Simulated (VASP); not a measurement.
O vacancy on the threefold-coordinated site in a 96-atom supercell of HfO$_{2}$ (space group P2_1/c). Computed with PBE GGA, VASP's PBE PAW potentials (set 64) (plane waves; VASP). Settings: PREC = Normal, LREAL = Auto, EDIFF = 1E-5, 400 eV cut-off, 1×1×1 Γ-centred mesh, Gaussian smearing of 0.050 eV, potentials Hf O.

The supercell is sampled at Γ alone, which is coarse: total energies, pressure and levels can be off, energies of defects by several tenths of an eV. Unless said otherwise, spin-orbit coupling is left out, though it shifts the bands of the heavy elements here.

The cell is small, and no image-charge or alignment corrections are applied, so charged states are rough. Cells without a magnetic element ran without spin where the electron count is even or the host is a metal, so triplet states are missed.

```csv
charge q,"E(defect, q) − E(host) (eV)"
+2,-0.915
+1,5.120
0,11.386
-1,18.566
```

In the host supercell the valence-band maximum lies at 3.293 eV and the gap is 3.96 eV.

### Question
With the elements' solids or diatomic molecules as reservoirs (μ(O) = -4.944 eV), what is the formation energy of the neutral defect?

### Answer
E_f = 11.386 + (-4.944) = 6.44 eV. (PBE overbinds O₂, which shifts this value.)

### Question
Where do the levels between neighbouring charge states lie, counted from the valence-band maximum?

### Answer
With ε(q/q−1) = E(q−1) − E(q) − E_VBM: ε(+2/+1) = 2.74 eV, inside the gap; ε(+1/0) = 2.97 eV, inside the gap; ε(0/-1) = 3.89 eV, too close to the conduction-band minimum to tell whether it lies inside the gap, given the coarse sampling and missing charge corrections. Further states are not part of this set, so this doesn't settle which are stable.

Runs of the series that failed, ran out of time, didn't relax or are held back are left out.

The +2 and neutral cells ran without spin; the +1 and -1 cells ran spin-polarised, with one unpaired electron.
